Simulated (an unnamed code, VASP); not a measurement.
# GaAs in two plane-wave programs, part 2 of 2

Wanted: the spread between two codes on one cell, functional and k mesh. The cell is taken from a series of runs on this material, whose earlier steps may have relaxed, scaled, displaced or heated it; both programs get it as it stands.

VASP 6.6.1 and the unnamed code.

So far: The structure; VASP: relaxation of cell and atoms, r2SCAN, pair 1; the unnamed code: relaxation of cell and atoms, r2SCAN, pair 1; Side by side.

### 5. VASP: relaxation of cell and atoms, r2SCAN, pair 2

Level of this step: r2SCAN; plane waves and PAW (As, Ga_d) (VASP).

The relaxed volume is the usual yardstick between codes: in a stiff, nearly cubic crystal its relative difference is about their pressure difference at one cell divided by the bulk modulus. This pair takes another cell of the material, with 4 atoms against 2 for the pair before.

File INCAR:

```
SYSTEM = GaAs
PREC = Accurate
ENCUT = 550
EDIFF = 1E-07
NELM = 120
ISMEAR = -1
SIGMA = 0.02
LREAL = .FALSE.
ALGO = Normal
METAGGA = R2SCAN
LASPH = .TRUE.
NBANDS = 24
LORBIT = 11
LWAVE = .FALSE.
LCHARG = .FALSE.
ISIF = 3
IBRION = 2
NSW = 80
EDIFFG = -0.005
GGA_COMPAT = .FALSE.
NELMIN = 4
EFERMI = MIDGAP
LMIXTAU = .TRUE.
KPAR = 2
```

File POSCAR:

```
GaAs
1.0
    4.0000000000      0.0000000000      0.0000000000
   -2.0000000000      3.4641016200      0.0000000000
    0.0000000000      0.0000000000      6.5319726500
As Ga
2 2
Direct
    0.3333333300      0.6666666700      0.3750000000
    0.6666666700      0.3333333300      0.8750000000
    0.3333333300      0.6666666700      0.0000000000
    0.6666666700      0.3333333300      0.5000000000
```

File KPOINTS:

```
Automatic mesh
0
Gamma
10 10 5
0 0 0
```

PAW data sets: As and Ga_d (PBE family, release 64).

On the command line:

```bash
mpirun -np 2 vasp_std
```

Numbers of over 12 decimals in the logs are rounded to 6 here.

What it wrote:

```text
[banner, memory and clock lines left out]
running    2 mpi-ranks, on    1 nodes
[...]
[... a notice as in an earlier step ...]

 LDA part: xc-table for (None), standard interpolation
 POSCAR, INCAR and KPOINTS ok, starting setup
[...]
entering main loop
       N       E                     dE             d eps       ncg     rms          rms(c)
DAV:   1     0.215518155839E+03    0.21552E+03   -0.18581E+04  2048   0.227E+03
DAV:   2    -0.293257371052E+02   -0.24484E+03   -0.23713E+03  2208   0.501E+02
DAV:   3    -0.574540041845E+02   -0.28128E+02   -0.27826E+02  2544   0.129E+02
DAV:   4    -0.582096248081E+02   -0.75562E+00   -0.75506E+00  2264   0.236E+01
[...]
DAV:  21    -0.540617436687E+02   -0.80496E-05   -0.31939E-06  2296   0.132E-02    0.264E-03
DAV:  22    -0.540617426037E+02    0.10649E-05   -0.10727E-06  2080   0.948E-03    0.492E-04
DAV:  23    -0.540617426291E+02   -0.25353E-07   -0.16695E-07  1640   0.370E-03
   1 F= -.54061743E+02 E0= -.54061743E+02  d E =-.540617E+02
[... from here on, the cycles between the ionic steps are left out ...]
   2 F= -.54064424E+02 E0= -.54064424E+02  d E =-.268122E-02
   3 F= -.54064743E+02 E0= -.54064743E+02  d E =-.300042E-02
   4 F= -.54064742E+02 E0= -.54064742E+02  d E =-.299914E-02
   5 F= -.54065207E+02 E0= -.54065207E+02  d E =-.465484E-03
   6 F= -.54065292E+02 E0= -.54065292E+02  d E =-.549997E-03
   7 F= -.54065299E+02 E0= -.54065299E+02  d E =-.556978E-03
[...]
reached required accuracy - stopping structural energy minimisation
```

Hardware: 2 MPI ranks of Intel Xeon Platinum 8375C at 2.90GHz (Ice Lake), shared host.

Parts of OUTCAR (step 5):

```text
  Total        0.0010960      0.0010960     -0.0026282      0.0000000      0.0000000      0.0000000
  in kB        0.0192752      0.0192752     -0.0462199      0.0000000      0.0000000      0.0000000
  external PRESSURE =      -0.0025565 kB  Pullay stress =       0.0000000 kB

 POSITION                                       TOTAL-FORCE (eV/Angst)
 -----------------------------------------------------------------------------------
     -0.00000      2.30654      2.46782        -0.000000     -0.000000     -0.000354
      1.99752      1.15327      5.76339        -0.000000      0.000000     -0.000354
     -0.00000      2.30654      0.00386        -0.000000      0.000000      0.000354
      1.99752      1.15327      3.29944         0.000000     -0.000000      0.000354
 -----------------------------------------------------------------------------------
    total drift:                                0.000002     -0.000000     -0.001614

  FREE ENERGIE OF THE ION-ELECTRON SYSTEM (eV)
  ---------------------------------------------------
  free  energy   TOTEN  =       -54.0652987476 eV

  energy  without entropy=      -54.0652987476  energy(sigma->0) =      -54.06529875

[... 1 part as in an earlier step ...]

[... 3 further parts left out ...]
[key lines of the parts left out:]
E-fermi :   4.1700
```

The run keeps the 12 symmetry operations of its start, so it cannot find a distortion of lower symmetry.

### 6. The unnamed code: relaxation of cell and atoms, r2SCAN, pair 2

The same cell, functional, mesh and smearing now go to the unnamed code.

The cell is taken from a series of runs on this material, whose earlier steps may have relaxed, scaled, displaced or heated it; both programs get it as it stands.

File input.yaml:

```yaml
crystal:
  lattice:
    - [4.0, 0.0, 0.0]
    - [-2.0, 3.46410162, 0.0]
    - [0.0, 0.0, 6.53197265]
  atoms:
    - { symbol: As, position: [0.33333333, 0.66666667, 0.375] }
    - { symbol: As, position: [0.66666667, 0.33333333, 0.875] }
    - { symbol: Ga, position: [0.33333333, 0.66666667, 0.0] }
    - { symbol: Ga, position: [0.66666667, 0.33333333, 0.5] }
kpoints:
  mp_grid: { grid: [10, 10, 5] }
scf:
  occupations: { method: fermi_dirac, width: 0.02 }
hamiltonian:
  xc: r2scan
  pseudopotentials: { kind: paw, paw: { folder: soft_1 } }
basis:
  ecutwfc: 600
output:
  forces: true
  stress: true
relax:
  f_tol: 0.005
  max_steps: 70
  cell: { stress_tol: 0.02, p_target: 0 }
```

On the command line:

```bash
dft run input.yaml --threads 4 --pin off --max-ram 10240MiB --backend cpu --events-out ev --progress --plain --runs-dir out
```

What it wrote:

```text
[...]
Crystal: 4 atoms, lattice volume = 90.510 Å³
Basis set: ecut = 600 eV, 3009 PW (Γ), exchange–correlation on 128×128×216 points (64 copies of the dense FFT grid, shifted against one another)
Bands: 34, of which v1, the nominal top of the filled ones, is band 28 counted from 1 (27 counted from 0)
Symmetry: 12 space group operations
[...]
--- Relaxed structure (5 steps of the walk, 5 accepted, 1 SCFs on fresh bases) ---
[...]
cell:  # Å, volume = 90.9360 Å³
    - [3.992898, 0, 0]
    - [-1.996449, 3.457951, 0]
    - [0, 0, 6.586103]
  atoms:
    - { symbol: As, position: [0.333333, 0.666667, 0.374425] }
    - { symbol: As, position: [0.666667, 0.333333, 0.874425] }
    - { symbol: Ga, position: [0.333333, 0.666667, 0.000574662] }
    - { symbol: Ga, position: [0.666667, 0.333333, 0.500575] }
[key lines of the parts left out:]
SCF converged after 5 iterations
Free energy (F): -17311.502673 eV
Fermi energy:    8.185020 eV
P = ⅓ Tr σ = -0.0006 GPa (-0.006 kbar)
```

Together with a second run for the bands and any earlier pass of the relaxation (not shown), it took 1.9 min on 4 threads of Arm Neoverse N1, shared host.

### 7. Side by side

What differs besides the data sets and the points named for the pairs above, as far as they apply: the data sets hold 56 valence electrons in the unnamed code (on its PAW soft_1 files) and 36 in VASP. Total energies have different zeros and are not compared.

Compared:

```tsv
quantity	unnamed code	VASP	difference
volume (Å³)	90.94	91.10	-0.18 %
edge a after relaxation, in the typed setting (Å)	3.993	3.995	-0.05 %
edge c after relaxation, in the typed setting (Å)	6.586	6.591	-0.08 %
```

### 8. What came out

* difference in volume (relaxation of cell and atoms, r2SCAN, pair 1): -0.20 %
* difference in volume (relaxation of cell and atoms, r2SCAN, pair 2): -0.18 %

The difference in volume is -0.20 % (relaxation of cell and atoms, r2SCAN, pair 1), within the 1.2 % picked in this series as the mark of a large difference, as far as the stopping tolerances let one tell. The data sets hold unlike numbers of valence electrons (28 in the unnamed code and 18 in VASP and 56 in the unnamed code and 36 in VASP), so part of the differences may come from the potentials. Such differences can come from data sets, numerical settings and the points named under the comparisons, not from the functional's error against experiment.

[Lines on the potential files, build, host, timing and source positions are cut from VASP's logs without a mark.]

[Logs are printed without paths, hosts, clocks, repeated set-up lines and the standing remarks that a program may print on its own settings, such as how far it seeks lower states.]

[Hosts, paths, dates, database ids (printed as entryN), source tags and the programs' standing remarks are cut or masked in the printed files.]

[VASP runs that did not converge can be left out without a line of their own.]
